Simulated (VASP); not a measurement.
# InGaO2 (P4/mmm) in VASP: relaxation of cell and atoms with PBE

Aim: the relaxation of cell and atoms of InGaO2 with PBE.

Program: VASP 6.6.1. These are calculated values, not measurements. Logs are shortened: lines on timing, memory, paths and dates and some standing lists are left out, and cuts for length are marked.

### 1 The structure

It takes space group P4/mmm (No. 123, tetragonal). Conventional cell: a = 3.914 Å, b = 3.914 Å, c = 3.859 Å, α = 90.00°, β = 90.00°, γ = 90.00°. In (site symmetry 4/mmm) has 8 O at 2.75 Å and 4 Ga at 2.77 Å as nearest neighbours. Ga (site symmetry 4/mmm) has 8 O at 2.75 Å and 4 In at 2.77 Å as nearest neighbours. O (site symmetry mmm) has 4 In at 2.75 Å and 4 Ga at 2.75 Å and 4 O at 2.77 Å as nearest neighbours.

The cell was built by a generator and needn't be a form met in nature.

### 2 Relaxation of cell and atoms, PBE

Input file INCAR:

```
SYSTEM = InGaO2
PREC = Normal
ENCUT = 520
EDIFF = 1E-4
ISMEAR = 0
SIGMA = 0.15
LREAL = .False.
LASPH = .True.
NELM = 60
ALGO = Fast
ISIF = 3
LWAVE = .False.
LCHARG = .False.
GGA = PE
IBRION = 2
NSW = 24
EDIFFG = -0.08
```

Input file KPOINTS:

```
regular mesh
0
Gamma
  4 4 4
  0 0 0
```

Input file POSCAR:

```
InGaO2
1.0
    3.9143516400      0.0000000000      0.0000000000
    0.0000000000      3.9143516400      0.0000000000
    0.0000000000      0.0000000000      3.8591713500
In Ga O
1 1 2
Direct
    0.5000000000      0.5000000000      0.0000000000
    0.0000000000      0.0000000000      0.0000000000
    0.0000000000      0.5000000000      0.5000000000
    0.5000000000      0.0000000000      0.5000000000
```

Potentials or basis: VASP PAW PBE potentials, release 64 (In_d, Ga_d, O).

On the command line:

```bash
cat potpaw_PBE.64/In_d/POTCAR potpaw_PBE.64/Ga_d/POTCAR potpaw_PBE.64/O/POTCAR > POTCAR
mpirun -np 1 vasp_std > vasp.out
```

OUTCAR:

```text
SYSTEM = InGaO2
   PREC = Normal
   ENCUT = 520
   EDIFF = 1E-4
   ISMEAR = 0
   LREAL = .False.
   LASPH = .True.
   NELM = 60
   ISIF = 3
   GGA = PE
   IBRION = 2
   NSW = 24
   EDIFFG = -0.08

 ion  position               nearest neighbor table
   1  0.500  0.500  0.000-   3 2.75   4 2.75   3 2.75   4 2.75   4 2.75   4 2.75   3 2.75   3 2.75
                             2 2.77   2 2.77   2 2.77   2 2.77
   2  0.000  0.000  0.000-   1 2.77   1 2.77   1 2.77   1 2.77
   3  0.000  0.500  0.500-   1 2.75   1 2.75   1 2.75   1 2.75
   4  0.500  0.000  0.500-   1 2.75   1 2.75   1 2.75   1 2.75

  LATTYP: Found a simple tetragonal cell.
 ALAT       =     3.9143516400
 C/A-ratio  =     0.9859030830

  Lattice vectors:

 A1 = (   3.9143516400,   0.0000000000,   0.0000000000)
 A2 = (   0.0000000000,   3.9143516400,   0.0000000000)
 A3 = (   0.0000000000,   0.0000000000,   3.8591713500)

Analysis of symmetry for initial positions (statically):
=====================================================================
 Subroutine PRICEL returns:
 Original cell was already a primitive cell.

 Routine SETGRP: Setting up the symmetry group for a
 simple tetragonal supercell.

 Subroutine GETGRP returns: Found 16 space group operations
 (whereof 16 operations were pure point group operations)
 out of a pool of 16 trial point group operations.

The static configuration has the point symmetry D_4h.

Analysis of symmetry for dynamics (positions and initial velocities):
=====================================================================
 Subroutine PRICEL returns:
 Original cell was already a primitive cell.

 Routine SETGRP: Setting up the symmetry group for a
 simple tetragonal supercell.

 Subroutine GETGRP returns: Found 16 space group operations
 (whereof 16 operations were pure point group operations)
 out of a pool of 16 trial point group operations.

The dynamic configuration has the point symmetry D_4h.

 Subroutine INISYM returns: Found 16 space group operations
 (whereof 16 operations are pure point group operations),
 and found     1 'primitive' translations

----------------------------------------------------------------------------------------

                                     Primitive cell

  volume of cell :      59.1308

  direct lattice vectors                    reciprocal lattice vectors
     3.914351640  0.000000000  0.000000000     0.255470150  0.000000000  0.000000000
     0.000000000  3.914351640  0.000000000     0.000000000  0.255470150  0.000000000
     0.000000000  0.000000000  3.859171350     0.000000000  0.000000000  0.259122985

  length of vectors
     3.914351640  3.914351640  3.859171350     0.255470150  0.255470150  0.259122985

  position of ions in fractional coordinates (direct lattice)
     0.500000000  0.500000000  0.000000000
     0.000000000  0.000000000  0.000000000
     0.000000000  0.500000000  0.500000000
     0.500000000  0.000000000  0.500000000

  ion indices of the primitive-cell ions
   primitive index   ion index
                 1           1
                 2           2
                 3           3
                 4           4

----------------------------------------------------------------------------------------

 KPOINTS: regular mesh

Automatic generation of k-mesh.
 Grid dimensions read from file:
 generate k-points for:    4    4    4

 Generating k-lattice:

  Cartesian coordinates                     Fractional coordinates (reciprocal lattice)
     0.063867537  0.000000000  0.000000000     0.250000000  0.000000000  0.000000000
     0.000000000  0.063867537  0.000000000     0.000000000  0.250000000  0.000000000
     0.000000000  0.000000000  0.064780746     0.000000000  0.000000000  0.250000000

  Length of vectors
     0.063867537  0.063867537  0.064780746

  Shift w.r.t. Gamma in fractional coordinates (k-lattice)
     0.000000000  0.000000000  0.000000000

 Subroutine IBZKPT returns following result:
 ===========================================

 Found     18 irreducible k-points:

 Following reciprocal coordinates:
            Coordinates               Weight
  0.000000  0.000000  0.000000      1.000000
  0.250000  0.000000  0.000000      4.000000
  0.500000  0.000000  0.000000      2.000000
  0.250000  0.250000  0.000000      4.000000
  0.500000  0.250000  0.000000      4.000000
  0.500000  0.500000  0.000000      1.000000
[... 10 lines left out ...]
  0.500000  0.250000  0.500000      4.000000
  0.500000  0.500000  0.500000      1.000000
   k-points           NKPTS =     18   k-points in BZ     NKDIM =     18   number of bands    NBANDS=     23
   number of dos      NEDOS =    301   number of ions     NIONS =      4
   total plane-waves  NPLWV =  13824
   dimension x,y,z NGX =    24 NGY =   24 NGZ =   24
   dimension x,y,z NGXF=    48 NGYF=   48 NGZF=   48
   ions per type =               1   1   2
   NGX,Y,Z   is equivalent  to a cutoff of  10.19, 10.19, 10.34 a.u.
   NGXF,Y,Z  is equivalent  to a cutoff of  20.39, 20.39, 20.68 a.u.
 SYSTEM =  InGaO2
   PREC   = normal    normal or accurate (medium, high low for compatibility)
   ISTART =      0    job   : 0-new  1-cont  2-samecut
   ICHARG =      2    charge: 1-file 2-atom 10-const
   ISPIN  =      1    spin polarized calculation?
   LNONCOLLINEAR =      F non collinear calculations
   LSORBIT =      F    spin-orbit coupling
   LASPH  =      T    aspherical Exc in radial PAW
   ENCUT  =  520.0 eV  38.22 Ry    6.18 a.u.   7.28  7.28  7.18*2*pi/ulx,y,z
   NELM   =     60;   NELMIN=  2; NELMDL= -5     # of ELM steps
   EDIFF  = 0.1E-03   stopping-criterion for ELM
   LREAL  =      F    real-space projection
   EDIFFG = -.8E-01   stopping-criterion for IOM
   NSW    =     24    number of steps for IOM
   IBRION =      2    ionic relax: 0-MD 1-quasi-New 2-CG
   NFREE  =      1    steps in history (QN), initial steepest desc. (CG)
   ISIF   =      3    stress and relaxation
   ISYM   =      2    0-nonsym 1-usesym 2-fastsym
   POTIM  = 0.5000    time-step for ionic-motion
   TEBEG  =    0.0;   TEEND  =   0.0 temperature during run
   PSTRESS=    0.0 pullay stress
   NELECT =      38.0000    total number of electrons
   NUPDOWN=      -1.0000    fix difference up-down
   EMIN   =  10.00;   EMAX   =-10.00  energy-range for DOS
   EFERMI =   0.00;   METHOD = LEGACY
   ISMEAR =     0;   SIGMA  =   0.15  broadening in eV -4-tet -1-fermi 0-gaus
   EFERMI_NEDOS =   21; number of points for ismear=-14 and -15
   IALGO  =     68    algorithm
   IMIX   =      4    mixing-type and parameters
     AMIX     =   0.40;   BMIX     =  1.00
     AMIX_MAG =   1.60;   BMIX_MAG =  1.00
  volume/ion in A,a.u.               =      14.78        99.76
  Fermi-wavevector in a.u.,A,eV,Ry     =   1.412748  2.669707 27.155292  1.995858
  Thomas-Fermi vector in A             =   2.534465
   LORBIT       =      0    0 simple, 1 ext, 2 COOP (PROOUT), +10 PAW based schemes
   GGA     = PE    functional components
   LHFCALC =     F    Hartree Fock is set to
   AEXX    =    0.0000 exact exchange contribution
   IVDW    =     0    specifies the selected vdW correction
   LEPSILON=     F    determine dielectric tensor
   LRPA    =     F    only Hartree local field effects (RPA)
 conjugate gradient relaxation of ions
 non-spin polarized calculation
 RMM-DIIS sequential band-by-band and
 Gauss-broadening in eV      SIGMA  =   0.15
  energy-cutoff  :      520.00
  volume of cell :       59.13
 maximum number of plane-waves:      1628
   NGX = 15   NGY = 15   NGZ = 15

--------------------------------------- Ionic step        1  -------------------------------------------

 number of electron      37.9999928 magnetization

 Free energy of the ion-electron system (eV)
  ---------------------------------------------------
  ext. energy  EPLUGINS =         0.00000000
  ---------------------------------------------------
  free energy    TOTEN  =       -14.94898596 eV

  energy without entropy =      -14.89313731  energy(sigma->0) =      -14.92106164

------------------------ aborting loop because EDIFF is reached ----------------------------------------

  FORCE on cell =-STRESS in cart. coord.  units (eV):
  Direction    XX          YY          ZZ          XY          YZ          ZX
  --------------------------------------------------------------------------------------
  -------------------------------------------------------------------------------------
  Total        2.2602051      2.2602051    -12.7458781      0.0000000     -0.0000000      0.0000000
  in kB       61.2413421     61.2413421   -345.3556817      0.0000000     -0.0000000      0.0000000
  external PRESSURE =     -74.2909991 kB  Pullay stress =       0.0000000 kB

 VOLUME and BASIS-vectors are now :
 -----------------------------------------------------------------------------
  energy-cutoff  :      520.00
  volume of cell :       59.13
      direct lattice vectors                 reciprocal lattice vectors
     3.914351640  0.000000000  0.000000000     0.255470150  0.000000000  0.000000000
     0.000000000  3.914351640  0.000000000     0.000000000  0.255470150  0.000000000
     0.000000000  0.000000000  3.859171350     0.000000000  0.000000000  0.259122985
[... 267 lines left out ...]
 POSITION                                       TOTAL-FORCE (eV/Angst)
 -----------------------------------------------------------------------------------
      2.07988      2.07988      0.00000         0.000000     -0.000000      0.000000
      4.15976     -0.00000      0.00000        -0.000000      0.000000      0.000000
      0.00000      2.07988      1.48851         0.000000     -0.000000      0.000000
      2.07988     -0.00000      1.48851         0.000000     -0.000000      0.000000
 -----------------------------------------------------------------------------------
    total drift:                                0.000000     -0.000000     -0.000000

  FREE ENERGIE OF THE ION-ELECTRON SYSTEM (eV)
  ---------------------------------------------------
  free  energy   TOTEN  =       -17.0320748021 eV

  energy  without entropy=      -17.0012219354  energy(sigma->0) =      -17.01664837

--------------------------------------- Ionic step        9  -------------------------------------------

 number of electron      38.0000006 magnetization

 Free energy of the ion-electron system (eV)
  ---------------------------------------------------
  ext. energy  EPLUGINS =         0.00000000
  ---------------------------------------------------
  free energy    TOTEN  =       -17.03163112 eV

  energy without entropy =      -17.00033378  energy(sigma->0) =      -17.01598245

 E-fermi :   7.2418     XC(G=0): -11.6662

 val. band max:        7.1600361985   @ k =   0.5000   0.0000   0.0000
 cond. band min:       7.2568150287   @ k =   0.5000   0.2500   0.2500
 fundamental gap:      0.0967788302
 Fermi energy:         7.2418190225

 k-point     1 :       0.0000    0.0000    0.0000
  band No.  band energies     occupation
      1     -11.5858      2.00000
      2     -10.6504      2.00000
      3      -8.1960      2.00000
      4      -7.9089      2.00000
      5      -7.5631      2.00000
      6      -7.5631      2.00000
[... 15 lines left out ...]
     22      12.3325      0.00000
     23      17.6376      0.00000
[... 462 lines left out ...]
 POSITION                                       TOTAL-FORCE (eV/Angst)
 -----------------------------------------------------------------------------------
      2.08491      2.08491      2.97730        -0.000000      0.000000      0.000000
      0.00000      4.16982      0.00000        -0.000000      0.000000      0.000000
      0.00000      2.08491      1.48865         0.000000     -0.000000      0.000000
      2.08491      4.16982      1.48865         0.000000     -0.000000      0.000000
 -----------------------------------------------------------------------------------
    total drift:                                0.000000      0.000000     -0.000000

  FREE ENERGIE OF THE ION-ELECTRON SYSTEM (eV)
  ---------------------------------------------------
  free  energy   TOTEN  =       -17.0316311152 eV

  energy  without entropy=      -17.0003337769  energy(sigma->0) =      -17.01598245

 reached required accuracy - stopping structural energy minimisation
```

It took 58 s on 1 thread of Intel Xeon Platinum 8488C (Sapphire Rapids), shared host; peak memory 0.16 GiB.

What came out:

```yaml
Free_energy: -17.0316 eV
Relaxed_volume: 12.94 Å³/atom
Relaxed_cell: a = 4.170 Å, b = 4.170 Å, c = 2.977 Å, α = 90.00°, β = 90.00°, γ = 90.00°
Space_group_after_relaxing_to_0.05_Å: P4/mmm (No. 123)
Energy_gained_by_relaxing: 520.7 meV/atom
Ionic_steps: 9
Pressure_after_relaxing: -0.3 GPa
Band_gap_on_the_k_mesh: none (metal or under the smearing width)
```

Stress tensor (GPa, compression positive):
```
-0.33  0.00  0.00
 0.00 -0.33  0.00
 0.00  0.00 -0.24
```

Step by step:
| step | energy change (eV) | largest force (eV/Å) | pressure (GPa) | volume (Å³) |
| --- | --- | --- | --- | --- |
| 1 | 0.0000 | 0.0000 | -7.43 | 59.13 |
| 2 | -1.7791 | 0.0000 | -1.93 | 52.81 |
| 3 | -1.9566 | 0.0000 | 0.47 | 51.30 |
| 4 | -1.9899 | 0.0000 | 9.17 | 48.16 |
| 5 | -2.0409 | 0.0000 | 4.27 | 49.61 |
| 6 | -2.0410 | 0.0000 | 5.12 | 49.36 |
| 7 | -2.0794 | 0.0000 | -1.68 | 52.21 |
| 8 | -2.0831 | 0.0000 | 0.99 | 51.51 |
| 9 | -2.0826 | 0.0000 | -0.30 | 51.77 |

Final structure:
```
In Ga O
1.0
     4.16982    0.00000    0.00000
     0.00000    4.16982    0.00000
     0.00000    0.00000    2.97730
In Ga O
1 1 2
Direct
  0.50000 0.50000 0.00000
  0.00000 0.00000 0.00000
  0.00000 0.50000 0.50000
  0.50000 0.00000 0.50000
```

Caveat: the k mesh is coarse (spacing up to 0.41 Å⁻¹), so the values aren't converged; the relaxation stopped at a loose force limit of 0.08 eV/Å, so its end isn't a converged minimum.
